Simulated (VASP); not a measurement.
# CuPt under strain

How does the pressure of CuPt answer to a change of volume? The bands are shown for each cell. All runs use LDA. Left out of this account: 1 further run (fields: a reference on another mesh). The start is a computed cell from the Materials Project.

Calculated with VASP 6.6.1; LDA; plane waves and PAW (Cu, Pt).

### Step 1. The structure

The structure is trigonal, space group R-3m (No. 166). The conventional cell has a = 2.725 Å, b = 2.725 Å, c = 12.733 Å, α = 90.00°, β = 90.00°, γ = 120.00°. Nearest to Cu lie 6 Pt at 2.64 Å and 6 Cu at 2.72 Å. Nearest to Pt lie 6 Cu at 2.64 Å and 6 Pt at 2.72 Å. Farther neighbours are not listed.

### Step 2. Bands, cell as listed

Levels along the symmetry lines show where the bands peak and cross; KPOINTS_OPT computes them in the converged potential. LDA, the lowest rung, knows the local density alone.

Input file INCAR:

```
SYSTEM = CuPt
PREC = Accurate
ENCUT = 400
EDIFF = 1E-06
NELM = 100
ISMEAR = -1
SIGMA = 0.05
LREAL = .FALSE.
ALGO = Normal
GGA = CA
NBANDS = 22
LASPH = .TRUE.
LORBIT = 11
LWAVE = .FALSE.
LCHARG = .FALSE.
KPAR = 2
```

Input file POSCAR:

```
CuPt
1.0
    1.3622969706      2.3595675680      0.0000000000
   -1.3622969706      2.3595675680      0.0000000000
    0.0000000000     -1.5730450453      4.2444549900
Cu Pt
1 1
Direct
    0.0000000000      0.0000000000      0.0000000000
    0.5000000000      0.5000000000      0.5000000000
```

Input file KPOINTS:

```
Automatic mesh
0
Gamma
16 16 16
0 0 0
```

Input file KPOINTS_OPT:

```
Line mode
16
Line-mode
Reciprocal
  0.00000000   0.00000000   0.00000000 GAMMA
  0.00000000   0.50000000   0.00000000 L

  0.00000000   0.50000000   0.00000000 L
 -0.37911770   0.31044115   0.18955885 B1

 -0.31044115   0.31044115   0.50000000 B
  0.00000000   0.00000000   0.50000000 Z

  0.00000000   0.00000000   0.50000000 Z
  0.00000000   0.00000000   0.00000000 GAMMA

  0.00000000   0.00000000   0.00000000 GAMMA
 -0.34477942   0.34477942   0.00000000 X

 -0.34477942   0.31044115   0.34477942 Q
 -0.50000000   0.00000000   0.50000000 F

 -0.50000000   0.00000000   0.50000000 F
 -0.46566173   0.00000000   0.65522058 P1

 -0.46566173   0.00000000   0.65522058 P1
  0.00000000   0.00000000   0.50000000 Z

  0.00000000   0.50000000   0.00000000 L
  0.00000000   0.46566173   0.34477942 P
```

The projector-augmented-wave data sets are Cu and Pt (LDA family, release 64).

Command:

```console
$ mpirun -np 2 vasp_std
```

Output:

```text
[banner, memory and clock lines left out]
running    2 mpi-ranks, on    1 nodes
 distrk:  each k-point on    1 cores,    2 groups
 distr:  one band on    1 cores,    1 groups

 POSCAR found type information on POSCAR CuPt
 POSCAR found :  2 types and       2 ions
 LDA part: xc-table for (Slater(with rela. corr.)+CA(PZ))
 , standard interpolation
 POSCAR, INCAR and KPOINTS ok, starting setup
 FFT: planning ... GRIDC
 FFT: planning ... GRID_SOFT
 FFT: planning ... GRID
 WAVECAR not read
 entering main loop
       N       E                     dE             d eps       ncg     rms          rms(c)
DAV:   1     0.979983097153E+02    0.97998E+02   -0.83377E+03 21630   0.111E+03
DAV:   2    -0.896680841365E+01   -0.10697E+03   -0.98237E+02 19562   0.232E+02
DAV:   3    -0.137437715242E+02   -0.47770E+01   -0.46507E+01 21876   0.512E+01
DAV:   4    -0.138219597517E+02   -0.78188E-01   -0.78132E-01 22062   0.551E+00
DAV:   5    -0.138246501902E+02   -0.26904E-02   -0.26903E-02 26504   0.109E+00    0.150E+01
DAV:   6    -0.137830015370E+02    0.41649E-01   -0.11210E+01 21582   0.980E+01    0.816E+00
DAV:   7    -0.125492408993E+02    0.12338E+01   -0.38242E+00 24894   0.750E+01    0.543E+00
DAV:   8    -0.124968112082E+02    0.52430E-01   -0.18087E-01 27872   0.690E+00    0.232E+00
DAV:   9    -0.124865261221E+02    0.10285E-01   -0.10739E-02 29948   0.255E+00    0.434E-01
DAV:  10    -0.124862162025E+02    0.30992E-03   -0.18274E-03 29182   0.126E+00    0.148E-01
DAV:  11    -0.124861034298E+02    0.11277E-03   -0.26400E-04 28618   0.485E-01    0.822E-03
DAV:  12    -0.124861036225E+02   -0.19269E-06   -0.11010E-05 29258   0.547E-02    0.378E-03
DAV:  13    -0.124861033973E+02    0.22521E-06   -0.12978E-06 14354   0.376E-02
   1 F= -.12486103E+02 E0= -.12481437E+02  d E =-.933232E-02
 Start KPOINTS_OPT (optional k-point list driver)
k-point batch [1-144\144]
       N       E                     dE             ncg
DAV:   1     0.404109005496E+05   -0.54239E+05     7386
DAV:   2     0.253702607034E+05   -0.15041E+05     6792
DAV:   3     0.246318327317E+05   -0.73843E+03     7548
DAV:   4     0.246191409759E+05   -0.12692E+02     7732
DAV:   5     0.246186992543E+05   -0.44172E+00     8956
DAV:   6     0.246186902097E+05   -0.90446E-02     8280
DAV:   7     0.246186900607E+05   -0.14903E-03     7840
DAV:   8     0.246186900591E+05   -0.16409E-05     5424
DAV:   9     0.246186900587E+05   -0.39572E-06     5064
```

Wall time 2 min (2 MPI ranks of Intel Xeon Platinum 8488C (Sapphire Rapids), shared host); peak memory 0.68 GiB.

The logs omit lines about the potential files and the build; timing stands in the text.

Parts of OUTCAR (step 2):

```text
ion  position               nearest neighbor table
   1  0.000  0.000  0.000-   2 2.64   2 2.64   2 2.64   2 2.64   2 2.64   2 2.64
   2  0.500  0.500  0.500-   1 2.64   1 2.64   1 2.64   1 2.64   1 2.64   1 2.64

  LATTYP: Found a trigonal (rhomboedric) cell.
 ALAT       =     4.5265736354
 COS(alpha) =     0.8188516435

 Subroutine GETGRP returns: Found 12 space group operations
 (whereof 12 operations were pure point group operations)

The static configuration has the point symmetry D_3d.

 Found    417 irreducible k-points:

   k-points           NKPTS =    417   k-points in BZ     NKDIM =    417   number of bands    NBANDS=     22

   dimension x,y,z NGX =    18 NGY =   18 NGZ =   30
   dimension x,y,z NGXF=    36 NGYF=   36 NGZF=   60

   ENCUT  =  400.0 eV  29.40 Ry    5.42 a.u.   4.44  4.44  7.38*2*pi/ulx,y,z

   NELECT =      21.0000    total number of electrons

 k-points in reciprocal lattice and weights: Automatic mesh
   0.00000000  0.00000000  0.00000000       0.000
   0.06250000 -0.00000000 -0.00000000       0.001
   0.12500000 -0.00000000 -0.00000000       0.001
   0.18750000 -0.00000000 -0.00000000       0.001
   0.25000000 -0.00000000 -0.00000000       0.001
   0.31250000 -0.00000000 -0.00000000       0.001
   0.37500000 -0.00000000 -0.00000000       0.001
   0.43750000  0.00000000 -0.00000000       0.001
   0.50000000 -0.00000000 -0.00000000       0.001
[...]
0.12500000  0.06250000  0.43750000       0.001
   0.00000000  0.00000000  0.50000000       0.000

 average (electrostatic) potential at core
       1 -62.4107       2 -64.9046

 E-fermi :   9.0348

 k-point     1 :       0.0000    0.0000    0.0000
  band No.  band energies     occupation
    ...
      8       7.3219      2.00000
      9       7.3219      2.00000
     10       8.7566      1.99236
     11       8.7566      1.99236
     12       9.0384      0.96371
     13      14.9946      0.00000
     14      24.4816      0.00000
     15      27.5516      0.00000
     16      27.5516      0.00000
     17      27.6667      0.00000
    ...

 k-point     2 :       0.0625   -0.0000   -0.0000
  band No.  band energies     occupation
    ...
      7       6.4936      2.00000
      8       7.2760      2.00000
      9       7.3376      2.00000
     10       7.9295      2.00000
     11       8.7153      1.99665
     12       9.9799      0.00000
     13      15.0301      0.00000
     14      24.6781      0.00000
     15      26.6490      0.00000
     16      27.3629      0.00000
    ...

 k-point     3 :       0.1250   -0.0000   -0.0000
  band No.  band energies     occupation
    ...
      7       6.5599      2.00000
      8       7.0635      2.00000
      9       7.2731      2.00000
     10       7.3928      2.00000
     11       8.5971      1.99968
     12      11.0748      0.00000
     13      15.1728      0.00000
     14      24.2535      0.00000
     15      25.6462      0.00000
     16      26.8747      0.00000
    ...

  Total       -1.5728066     -1.5728066     -1.4985564      0.0000000     -0.0000000      0.0000000
  in kB      -92.3484834    -92.3484834    -87.9888279      0.0000000     -0.0000000      0.0000000
  external PRESSURE =     -90.8952649 kB  Pullay stress =       0.0000000 kB

  energy-cutoff  :      400.00
  volume of cell :       27.29
      direct lattice vectors                 reciprocal lattice vectors
     1.362296971  2.359567568  0.000000000     0.367027169  0.211903235  0.078533836
    -1.362296971  2.359567568  0.000000000    -0.367027169  0.211903235  0.078533836
     0.000000000 -1.573045045  4.244454990     0.000000000  0.000000000  0.235601509

 POSITION                                       TOTAL-FORCE (eV/Angst)
 -----------------------------------------------------------------------------------
      0.00000      0.00000      0.00000         0.000000     -0.000000      0.000000
      0.00000      1.57305      2.12223         0.000000      0.000000      0.000000
 -----------------------------------------------------------------------------------
    total drift:                                0.000000     -0.000000     -0.000000

  FREE ENERGIE OF THE ION-ELECTRON SYSTEM (eV)
  ---------------------------------------------------
  free  energy   TOTEN  =       -12.4861033973 eV

  energy  without entropy=      -12.4767710770  energy(sigma->0) =      -12.48143724

 total charge
# of ion       s       p       d       tot
------------------------------------------
    1        0.405   0.357   9.208   9.970
    2        0.682   0.614   8.082   9.377
--------------------------------------------------
tot          1.087   0.970  17.290  19.347

[... 3 further parts left out ...]
```

This run has no spin polarisation. Its electron count is odd, so without a moment it is a metal by construction. Spin-orbit coupling is off here; with elements this heavy it splits and shifts levels by tenths of an eV or more. The cell is typed on its shortest vectors, so the axes of tensors and the coordinates of k-points follow the printed cell and not the standard setting. At this level the cell is under a tension of 9.1 GPa, so at these settings it is away from equilibrium.

This step gave:

```
SCF cycles              : 13
electrons               : 21
bands                   : 22
irreducible k-points    : 417
symmetry operations     : 12
free energy (TOTEN)     : -12.49 eV
energy at zero smearing : -12.48 eV
Fermi energy            : 9.035 eV
pressure                : -9.090 GPa
metallic                : yes
```

Electronic bands along the path, in eV, zero at the Fermi level; # counts the bands kept:

```csv
point,#7,#8,#9,#10,#11,#12,#13,#14
Γ,-2.56,-1.71,-1.71,-0.28,-0.28,0.00,5.96,15.45
0.47 of the way,-2.41,-2.29,-1.85,-1.33,-0.77,3.64,6.99,11.35
L,-2.11,-1.83,-1.39,0.56,0.99,3.47,6.49,8.82
0.47 of the way,-1.88,-1.63,-1.17,-0.88,2.66,3.48,7.77,9.04
B1,-1.85,-1.74,-1.18,-0.50,3.81,4.35,5.92,5.92
jump to B,-1.85,-1.74,-1.18,-0.50,3.81,4.35,5.92,5.92
0.47 of the way,-2.05,-1.77,-1.66,-0.80,-0.30,0.21,10.52,11.25
Z,-2.39,-2.39,-1.90,-1.90,-0.96,-0.96,12.57,15.85
0.47 of the way,-2.57,-2.11,-1.83,-1.83,-0.61,-0.61,9.18,15.68
Γ,-2.56,-1.71,-1.71,-0.28,-0.28,0.00,5.96,15.45
0.47 of the way,-2.23,-2.03,-2.03,-0.88,-0.52,5.21,6.35,11.38
X,-1.89,-1.65,-1.23,-0.58,3.91,4.13,5.64,7.55
jump to Q,-1.89,-1.65,-1.23,-0.58,3.91,4.13,5.64,7.55
0.47 of the way,-1.70,-1.12,-1.11,-0.26,1.76,4.43,5.06,7.77
F,-1.06,-0.57,-0.41,-0.12,0.59,1.92,5.23,8.55
0.47 of the way,-1.35,-0.67,-0.47,0.26,0.57,1.74,5.20,8.88
P1,-1.41,-1.00,-0.67,0.50,0.82,1.51,5.11,9.87
0.47 of the way,-2.41,-1.94,-1.72,-1.28,-0.77,0.03,10.56,14.51
Z,-2.39,-2.39,-1.90,-1.90,-0.96,-0.96,12.57,15.85
jump to L,-2.11,-1.83,-1.39,0.56,0.99,3.47,6.49,8.82
0.47 of the way,-2.16,-1.40,-1.31,0.55,0.97,3.01,5.60,9.97
P,-1.41,-1.00,-0.67,0.50,0.82,1.51,5.11,9.87
```

Of the projections kept (Cu, Pt), the largest for each band there; the rest of the weight can lie on other orbitals:

```
point       #7       #8       #9      #10      #11      #12      #13      #14
    Γ  Cu 0.82  Cu 0.78  Cu 0.78  Pt 0.72  Pt 0.72  Pt 0.61  Pt 0.59  Cu 1.00
    L  Cu 0.99  Pt 0.98  Cu 1.00  Pt 1.00  Cu 0.67  Pt 0.79  Pt 0.54  Pt 0.73
   B1  Cu 0.80  Cu 0.68  Cu 0.84  Pt 0.55  Cu 0.68  Pt 0.66  Cu 0.58  Pt 0.80
    B  Cu 0.80  Cu 0.68  Cu 0.84  Pt 0.55  Cu 0.68  Pt 0.66  Cu 0.58  Pt 0.80
    Z  Cu 1.00  Cu 1.00  Cu 1.00  Cu 1.00  Pt 1.00  Pt 1.00  Cu 0.50  Pt 0.59
    Γ  Cu 0.82  Cu 0.78  Cu 0.78  Pt 0.72  Pt 0.72  Pt 0.61  Pt 0.59  Cu 1.00
```

There is no gap at this level.

### Step 3. Bands, volume times 1.04

The cell is expanded evenly, with fractional positions held.

INCAR is that of step 2.

Input file POSCAR:

```
CuPt
1.0
    1.3802239866      2.3906180705      0.0000000000
   -1.3802239866      2.3906180705      0.0000000000
    0.0000000000     -1.5937453803      4.3003094872
Cu Pt
1 1
Direct
    0.0000000000      0.0000000000      0.0000000000
    0.5000000000      0.5000000000      0.5000000000
```

KPOINTS is that of step 2.

KPOINTS_OPT is that of step 2.

Command:

```console
$ mpirun -np 2 vasp_std
```

Output:

```text
[... set-up lines as in an earlier step ...]
 entering main loop
       N       E                     dE             d eps       ncg     rms          rms(c)
DAV:   1     0.981810396739E+02    0.98181E+02   -0.83467E+03 21530   0.109E+03
DAV:   2    -0.873137559288E+01   -0.10691E+03   -0.97863E+02 19788   0.230E+02
DAV:   3    -0.136487434785E+02   -0.49174E+01   -0.47608E+01 21810   0.513E+01
DAV:   4    -0.137309184073E+02   -0.82175E-01   -0.82115E-01 21926   0.562E+00
DAV:   5    -0.137338370216E+02   -0.29186E-02   -0.29185E-02 26734   0.114E+00    0.140E+01
DAV:   6    -0.138042454352E+02   -0.70408E-01   -0.12148E+01 21570   0.999E+01    0.824E+00
DAV:   7    -0.124456326174E+02    0.13586E+01   -0.38121E+00 24880   0.729E+01    0.475E+00
DAV:   8    -0.124122521090E+02    0.33381E-01   -0.16259E-01 27206   0.458E+00    0.220E+00
DAV:   9    -0.124020027475E+02    0.10249E-01   -0.86401E-03 30132   0.254E+00    0.409E-01
DAV:  10    -0.124017465878E+02    0.25616E-03   -0.15897E-03 29678   0.109E+00    0.119E-01
DAV:  11    -0.124016553340E+02    0.91254E-04   -0.20928E-04 28384   0.422E-01    0.695E-03
DAV:  12    -0.124016554441E+02   -0.11019E-06   -0.90155E-06 28702   0.360E-02
   1 F= -.12401655E+02 E0= -.12396947E+02  d E =-.941615E-02
 Start KPOINTS_OPT (optional k-point list driver)
k-point batch [1-144\144]
       N       E                     dE             ncg
DAV:   1     0.390546864342E+05   -0.54368E+05     7372
DAV:   2     0.241823571948E+05   -0.14872E+05     6810
DAV:   3     0.234440850836E+05   -0.73827E+03     7620
DAV:   4     0.234315356294E+05   -0.12549E+02     7646
DAV:   5     0.234310775991E+05   -0.45803E+00     9080
DAV:   6     0.234310676462E+05   -0.99529E-02     8160
DAV:   7     0.234310674434E+05   -0.20284E-03     7894
DAV:   8     0.234310674417E+05   -0.16846E-05     5342
DAV:   9     0.234310674412E+05   -0.50076E-06     5112
```

Elapsed: 1.8 min, on 2 MPI ranks; peak memory 0.69 GiB.

Parts of OUTCAR (step 3):

```text
  LATTYP: Found a trigonal (rhomboedric) cell.
 ALAT       =     4.5861406458
 COS(alpha) =     0.8188516435

The static configuration has the point symmetry D_3d.

 Found    417 irreducible k-points:

   ENCUT  =  400.0 eV  29.40 Ry    5.42 a.u.   4.50  4.50  7.48*2*pi/ulx,y,z

   NELECT =      21.0000    total number of electrons

 E-fermi :   8.4156

 k-point     1 :       0.0000    0.0000    0.0000
  band No.  band energies     occupation
    ...
      7       5.9949      2.00000
      8       6.7929      2.00000
      9       6.7929      2.00000
     10       8.1399      1.99198
     11       8.1399      1.99198
     12       8.5391      0.15609
     13      14.1062      0.00000
     14      23.8854      0.00000
     15      26.5714      0.00000
     16      26.5714      0.00000
    ...

 k-point     2 :       0.0625   -0.0000    0.0000
  band No.  band energies     occupation
    ...
      7       6.0174      2.00000
      8       6.7510      2.00000
      9       6.8079      2.00000
     10       7.3989      2.00000
     11       8.1014      1.99628
     12       9.3885      0.00000
     13      14.1441      0.00000
     14      24.0535      0.00000
     15      25.6872      0.00000
     16      26.3734      0.00000
    ...

  Total       -2.9447389     -2.9447389     -2.8016014      0.0000000     -0.0000000      0.0000000
  in kB     -166.2523885   -166.2523885   -158.1712129      0.0000000     -0.0000000      0.0000000
  external PRESSURE =    -163.5586633 kB  Pullay stress =       0.0000000 kB

  energy-cutoff  :      400.00
  volume of cell :       28.38
      direct lattice vectors                 reciprocal lattice vectors
     1.380223987  2.390618070  0.000000000     0.362260042  0.209150933  0.077513801
    -1.380223987  2.390618070  0.000000000    -0.362260042  0.209150933  0.077513801
     0.000000000 -1.593745380  4.300309487     0.000000000  0.000000000  0.232541403

 POSITION                                       TOTAL-FORCE (eV/Angst)
 -----------------------------------------------------------------------------------
      0.00000      0.00000      0.00000         0.000000      0.000000      0.000000
      0.00000      1.59375      2.15015        -0.000000     -0.000000      0.000000
 -----------------------------------------------------------------------------------
    total drift:                                0.000000     -0.000000     -0.000000

  FREE ENERGIE OF THE ION-ELECTRON SYSTEM (eV)
  ---------------------------------------------------
  free  energy   TOTEN  =       -12.4016554441 eV

  energy  without entropy=      -12.3922392934  energy(sigma->0) =      -12.39694737

 total charge
# of ion       s       p       d       tot
------------------------------------------
    1        0.392   0.329   9.204   9.925
    2        0.662   0.567   8.055   9.284
--------------------------------------------------
tot          1.054   0.896  17.258  19.208

[... 3 parts as in an earlier step ...]

[... 7 further parts left out ...]
```

This step gave:

- SCF cycles: 12
- free energy (TOTEN): -12.40 eV
- energy at zero smearing: -12.40 eV
- Fermi energy: 8.416 eV
- pressure: -16.36 GPa

Electronic bands along the path, in eV, zero at the Fermi level; # counts the bands kept:

```csv
point,#7,#8,#9,#10,#11,#12,#13,#14
Γ,-2.42,-1.62,-1.62,-0.28,-0.28,0.12,5.69,15.47
0.53 of the way,-2.33,-2.02,-1.62,-1.08,-0.83,3.88,7.21,9.92
L,-2.00,-1.72,-1.32,0.50,0.98,3.34,6.36,8.52
0.53 of the way,-1.76,-1.55,-1.03,-0.96,2.81,3.38,7.77,8.82
B1,-1.75,-1.65,-1.12,-0.48,3.78,4.24,5.69,5.72
jump to B,-1.75,-1.65,-1.12,-0.48,3.78,4.24,5.69,5.72
0.47 of the way,-1.93,-1.67,-1.57,-0.76,-0.29,0.21,10.30,10.96
Z,-2.26,-2.26,-1.79,-1.79,-0.92,-0.92,12.37,15.39
0.47 of the way,-2.43,-1.97,-1.74,-1.74,-0.59,-0.59,8.92,15.70
Γ,-2.42,-1.62,-1.62,-0.28,-0.28,0.12,5.69,15.47
0.47 of the way,-2.10,-1.92,-1.92,-0.84,-0.50,5.09,6.11,11.09
X,-1.79,-1.56,-1.17,-0.56,3.87,4.01,5.42,7.33
jump to Q,-1.79,-1.56,-1.17,-0.56,3.87,4.01,5.42,7.33
0.47 of the way,-1.60,-1.07,-1.05,-0.26,1.78,4.32,4.83,7.51
F,-1.01,-0.42,-0.40,-0.13,0.53,1.97,4.97,8.19
0.47 of the way,-1.26,-0.61,-0.45,0.29,0.51,1.78,4.95,8.53
P1,-1.34,-0.93,-0.64,0.46,0.85,1.52,4.87,9.52
0.47 of the way,-2.27,-1.83,-1.62,-1.21,-0.73,0.03,10.31,14.26
Z,-2.26,-2.26,-1.79,-1.79,-0.92,-0.92,12.37,15.39
jump to L,-2.00,-1.72,-1.32,0.50,0.98,3.34,6.36,8.52
0.47 of the way,-2.03,-1.33,-1.24,0.49,0.97,2.92,5.40,9.69
P,-1.34,-0.93,-0.64,0.46,0.85,1.52,4.87,9.52
```

Of the projections kept (Cu, Pt), the largest for each band there; the rest of the weight can lie on other orbitals:

```csv
point,#7,#8,#9,#10,#11,#12,#13,#14
Γ,Cu 0.82,Cu 0.78,Cu 0.78,Pt 0.72,Pt 0.72,Pt 0.61,Pt 0.59,Cu 1.00
L,Cu 0.99,Pt 0.98,Cu 1.00,Pt 1.00,Cu 0.68,Pt 0.80,Pt 0.54,Pt 0.72
B1,Cu 0.80,Cu 0.68,Cu 0.84,Pt 0.56,Cu 0.67,Pt 0.68,Cu 0.58,Pt 0.80
B,Cu 0.80,Cu 0.68,Cu 0.84,Pt 0.56,Cu 0.67,Pt 0.68,Cu 0.58,Pt 0.80
Z,Cu 1.00,Cu 1.00,Cu 1.00,Cu 1.00,Pt 1.00,Pt 1.00,Pt 0.52,Pt 0.58
Γ,Cu 0.82,Cu 0.78,Cu 0.78,Pt 0.72,Pt 0.72,Pt 0.61,Pt 0.59,Cu 1.00
```

 The pressure is -16.36 GPa.

For the pressure, step 2 gave -9.09 GPa; this run, with cell volume +4.0 %, gives -16.4 GPa.

(Part 1 of 4 ends here.)

[Lines on the potential files, build, host, timing and source positions are cut from VASP's logs without a mark.]

[Logs are printed without paths, hosts, clocks, repeated set-up lines and the standing remarks that a program may print on its own settings, such as how far it seeks lower states.]

[Hosts, paths, dates, database ids (printed as entryN), source tags and the programs' standing remarks are cut or masked in the printed files.]

[A measured line is paired with the nearest computed mode of its activity, which favours agreement.]

[In band tables of VASP the shares of atoms and orbitals are scaled to a sum of 1 inside the atoms' spheres.]
